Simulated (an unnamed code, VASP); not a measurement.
# Cross-check of MoS2 between VASP and the unnamed code, part 2 of 2

Wanted: the spread between two codes on one cell, functional and k mesh. The structure shown is the start of the unnamed-code relaxation below; VASP solves that cell, so the two are compared at the walk's first step.

VASP 6.6.1 and the unnamed code.

So far. Step 4 (Comparison): The forces differ by 0.2 meV/Å r.m.s., which is 0.2 % of the r.m.s. force of 0.112 eV/Å (both taken over all components). Where the cell holds vacuum, a pressure given here is an average over it and none of the material.

### Step 6. VASP: single point, PBEsol, start cell, pair 2

Level of this step: PBEsol, no spin polarisation; plane waves and PAW (Mo_sv, S) (VASP).

The same cell, functional and mesh now go to VASP, with its own data sets.

Contents of INCAR:

```
SYSTEM = MoS2
PREC = Accurate
ENCUT = 400
EDIFF = 1E-06
NELM = 120
ISMEAR = 0
SIGMA = 0.01
LREAL = .FALSE.
ALGO = Normal
GGA = PS
NBANDS = 19
LASPH = .TRUE.
LORBIT = 11
LWAVE = .FALSE.
LCHARG = .FALSE.
ISIF = 2
LDIPOL = .TRUE.
IDIPOL = 3
DIPOL = 0.5 0.5 0.333
LVHAR = .TRUE.
GGA_COMPAT = .FALSE.
EFERMI = MIDGAP
NELMDL = -8
KPAR = 2
```

Contents of POSCAR:

```
MoS2
1.0
    3.0777880629      0.0000000000      0.0000000000
   -1.5388940315      2.6654426499      0.0000000000
    0.0000000000      0.0000000000     30.0000000000
Mo S
1 2
Direct
    0.3333333771      0.6666667542      0.3333333333
    0.6666667104      0.3333334209      0.3856499666
    0.6666667104      0.3333334209      0.2810166999
```

Contents of KPOINTS:

```
Automatic mesh
0
Gamma
12 12 1
0 0 0
```

The projector-augmented-wave data sets are Mo_sv and S (PBE family, release 64).

Started as:

```bash
$ mpirun -np 2 vasp_std
```

Numbers of over 12 decimals in the logs are rounded to 6 here.

The program printed:

```text
[banner, memory and clock lines left out]
running    2 mpi-ranks, on    1 nodes
[...]
[... a notice as in an earlier step ...]

 LDA part: xc-table for (Slater+PW92), standard interpolation
 POSCAR, INCAR and KPOINTS ok, starting setup
[...]
entering main loop
       N       E                     dE             d eps       ncg     rms          rms(c)
DAV:   1     0.135427033839E+03    0.13543E+03   -0.11846E+04  1026   0.842E+02
DAV:   2    -0.137780036264E+02   -0.14921E+03   -0.14372E+03  1068   0.204E+02
DAV:   3    -0.246259171977E+02   -0.10848E+02   -0.10806E+02   995   0.521E+01
DAV:   4    -0.247610465714E+02   -0.13513E+00   -0.13485E+00   976   0.648E+00
[...]
DAV:  24    -0.233808086698E+02   -0.60634E-05   -0.22027E-07   678   0.119E-03    0.362E-04
DAV:  25    -0.233808100947E+02   -0.14250E-05   -0.10551E-08   523   0.399E-04    0.240E-04
DAV:  26    -0.233808110315E+02   -0.93674E-06   -0.18787E-08   525   0.469E-04
   1 F= -.23380811E+02 E0= -.23380811E+02  d E =0.000000E+00
```

Hardware: 2 MPI ranks of Intel Xeon 6975P-C (Granite Rapids), shared host.

OUTCAR, selected parts (step 6):

```text
  Total        2.1058062      2.1058062      0.6084617     -0.0000000      0.0000000      0.0000000
  in kB       13.7088075     13.7088075      3.9610882     -0.0000000      0.0000000      0.0000000
  external PRESSURE =      10.4595677 kB  Pullay stress =       0.0000000 kB

 POSITION                                       TOTAL-FORCE (eV/Angst)
 -----------------------------------------------------------------------------------
     -0.00000      1.77696     10.00000        -0.000000      0.000000      0.000000
      1.53889      0.88848     11.56950         0.000000      0.000000      0.230413
      1.53889      0.88848      8.43050         0.000000      0.000000     -0.230413
 -----------------------------------------------------------------------------------
    total drift:                                0.000000     -0.000619      0.000022

  FREE ENERGIE OF THE ION-ELECTRON SYSTEM (eV)
  ---------------------------------------------------
  free  energy   TOTEN  =       -23.3808110315 eV

  energy  without entropy=      -23.3808110315  energy(sigma->0) =      -23.38081103

[... 1 part as in an earlier step ...]

[... 2 further parts left out ...]
[key lines of the parts left out:]
E-fermi :  -2.1773
```

The run ends at a pressure of 1.05 GPa, with forces up to 0.23 eV/Å.

### Step 7. Comparison

Forces (eV/Å; atoms numbered as in POSCAR):

```
atom       unnamed x, y, z          VASP x, y, z
 Mo1   0.000, 0.000, 0.000   0.000, 0.000, 0.000
  S2   0.000, 0.000, 0.229   0.000, 0.000, 0.230
  S3  0.000, 0.000, -0.229  0.000, 0.000, -0.230
```

The forces differ by 0.5 meV/Å r.m.s., which is 0.5 % of the r.m.s. force of 0.109 eV/Å (both taken over all components). Where the cell holds vacuum, a pressure given here is an average over it and none of the material.

### Step 8. The unnamed code: relaxation, PBEsol

The two programs are compared at the cell with which this relaxation starts, whose forces are those of its first step.

The structure compared here is the start of the unnamed-code relaxation; VASP solves that cell, so the two are compared at the walk's first step.

Contents of input.yaml:

```yaml
crystal:
  lattice:
    - [3.1091940635, 0.0, 0.0]
    - [-1.5545970318, 2.6926410443, 0.0]
    - [0.0, 0.0, 30.0]
  atoms:
    - { symbol: Mo, position: [0.3333333333, 0.6666666667, 0.3333333333] }
    - { symbol: S, position: [0.6666666667, 0.3333333333, 0.3852806923] }
    - { symbol: S, position: [0.6666666667, 0.3333333333, 0.2813859744] }
  periodic: [true, true, false]
kpoints:
  mp_grid: { grid: [12, 12, 1] }
hamiltonian:
  xc: pbesol
  pseudopotentials: { kind: paw, paw: { folder: soft_1 }, xc_functional: pbe }
scf:
  occupations: { method: fixed }
output:
  forces: true
  stress: true
  eigenvalues: true
relax:
  adjacent_minimum: "off"
  f_tol: 0.001
  max_steps: 60
```

Started as:

```bash
$ dft run input.yaml --threads 4 --pin off --max-ram 16384MiB --backend cpu --events-out ev --progress --plain --runs-dir out
```

The program printed:

```text
[...]
Crystal: 3 atoms, lattice volume = 251.158 Å³
Basis set: ecut = 420 eV, 4853 PW (Γ), exchange–correlation on 48×48×432 points (8 copies of the dense FFT grid, shifted against one another)
Bands: 17, of which v1, the nominal top of the filled ones, is band 13 counted from 1 (12 counted from 0)
Symmetry: 12 space group operations
[...]
--- Relaxed structure (4 steps of the walk, 4 accepted, 0 SCFs on fresh bases) ---
  F+E_penalty+E_count = -6670.16481052 eV   max|allowed force component| = 8.559e-5 eV/Å
  cell:  # Å, volume = 251.1583 Å³
    - [3.109194, 2.8867502686034935e-11, 0.0]
    - [-1.554597, 2.692641, 0.0]
    - [0.0, 0.0, 30.0]
  atoms:
    - { symbol: Mo, position: [0.333333, 0.666667, 0.333333] }
    - { symbol: S, position: [0.666667, 0.333333, 0.385650] }
    - { symbol: S, position: [0.666667, 0.333333, 0.281017] }
[key lines of the parts left out:]
SCF converged after 5 iterations
Free energy (F): -6670.164811 eV
Fermi energy:    -5.920079 eV
P = ½ c Tr σ = 1.8116 N/m
```

Wall time 7 s (4 threads of Intel Xeon Platinum 8488C (Sapphire Rapids), shared host); peak memory 0.59 GiB.

### Step 9. VASP: single point, PBEsol, start cell, pair 3

The same cell, functional and mesh now go to VASP, with its own data sets.

INCAR is that of step 6.

Contents of POSCAR:

```
MoS2
1.0
    3.1091940635      0.0000000000      0.0000000000
   -1.5545970318      2.6926410443      0.0000000000
    0.0000000000      0.0000000000     30.0000000000
Mo S
1 2
Direct
    0.3333333278      0.6666666557      0.3333333333
    0.6666666611      0.3333333224      0.3852806999
    0.6666666611      0.3333333224      0.2813859666
```

KPOINTS is that of step 6.

Started as:

```bash
$ mpirun -np 2 vasp_std
```

The program printed:

```text
[... set-up lines as in an earlier step ...]
 entering main loop
       N       E                     dE             d eps       ncg     rms          rms(c)
DAV:   1     0.132278283611E+03    0.13228E+03   -0.11930E+04  1026   0.841E+02
DAV:   2    -0.135840407572E+02   -0.14586E+03   -0.14191E+03  1027   0.202E+02
DAV:   3    -0.247015947988E+02   -0.11118E+02   -0.11072E+02  1025   0.522E+01
DAV:   4    -0.248265287444E+02   -0.12493E+00   -0.12457E+00   953   0.620E+00
[...]
DAV:  24    -0.234105591844E+02   -0.45401E-05   -0.12843E-07   669   0.999E-04    0.238E-04
DAV:  25    -0.234105602241E+02   -0.10397E-05   -0.90357E-09   523   0.381E-04    0.268E-04
DAV:  26    -0.234105611795E+02   -0.95544E-06   -0.14559E-08   503   0.365E-04
   1 F= -.23410561E+02 E0= -.23410561E+02  d E =0.000000E+00
```

From OUTCAR (step 9):

```text
  Total        1.1057547      1.1057547      0.5795808     -0.0000000      0.0000000      0.0000000
  in kB        7.0537785      7.0537785      3.6972348     -0.0000000      0.0000000      0.0000000
  external PRESSURE =       5.9349306 kB  Pullay stress =       0.0000000 kB

 POSITION                                       TOTAL-FORCE (eV/Angst)
 -----------------------------------------------------------------------------------
     -0.00000      1.79509     10.00000         0.000000      0.000000     -0.000000
      1.55460      0.89755     11.55842        -0.000000     -0.000000      0.222798
      1.55460      0.89755      8.44158         0.000000     -0.000000     -0.222798
 -----------------------------------------------------------------------------------
    total drift:                                0.000001      0.000081      0.000071

  FREE ENERGIE OF THE ION-ELECTRON SYSTEM (eV)
  ---------------------------------------------------
  free  energy   TOTEN  =       -23.4105611795 eV

  energy  without entropy=      -23.4105611795  energy(sigma->0) =      -23.41056118

[... 1 part as in an earlier step ...]

[... 2 further parts left out ...]
[key lines of the parts left out:]
E-fermi :  -2.2567
```

The run ends at a pressure of 0.59 GPa, with forces up to 0.22 eV/Å.

### Step 10. Side by side

Forces (eV/Å; atoms numbered as in POSCAR):

| atom | unnamed code x, y, z | VASP x, y, z |
| --- | --- | --- |
| Mo1 | 0.000, 0.000, 0.000 | 0.000, 0.000, 0.000 |
| S2 | 0.000, 0.000, 0.221 | 0.000, 0.000, 0.223 |
| S3 | 0.000, 0.000, -0.221 | 0.000, 0.000, -0.223 |

The forces differ by 0.9 meV/Å r.m.s., which is 0.8 % of the r.m.s. force of 0.105 eV/Å (both taken over all components). Where the cell holds vacuum, a pressure given here is an average over it and none of the material.

### Step 11. Outcome

```
r.m.s. force difference (single point, PBEsol, start cell, pair 1) : 0.2 meV/Å
r.m.s. force difference (single point, PBEsol, start cell, pair 2) : 0.53 meV/Å
r.m.s. force difference (single point, PBEsol, start cell, pair 3) : 0.89 meV/Å
```

The r.m.s. force difference is 0.89 meV/Å (single point, PBEsol, start cell, pair 3), within the 12 meV/Å picked in this series as the mark of a large difference. 12 further pairs of this series are not shown here. How closely two codes agree says nothing of how well the functional describes the real material.

[Lines on the potential files, build, host, timing and source positions are cut from VASP's logs without a mark.]

[Logs are printed without paths, hosts, clocks, repeated set-up lines and the standing remarks that a program may print on its own settings, such as how far it seeks lower states.]

[Hosts, paths, dates, database ids (printed as entryN), source tags and the programs' standing remarks are cut or masked in the printed files.]

[VASP runs that did not converge can be left out without a line of their own.]
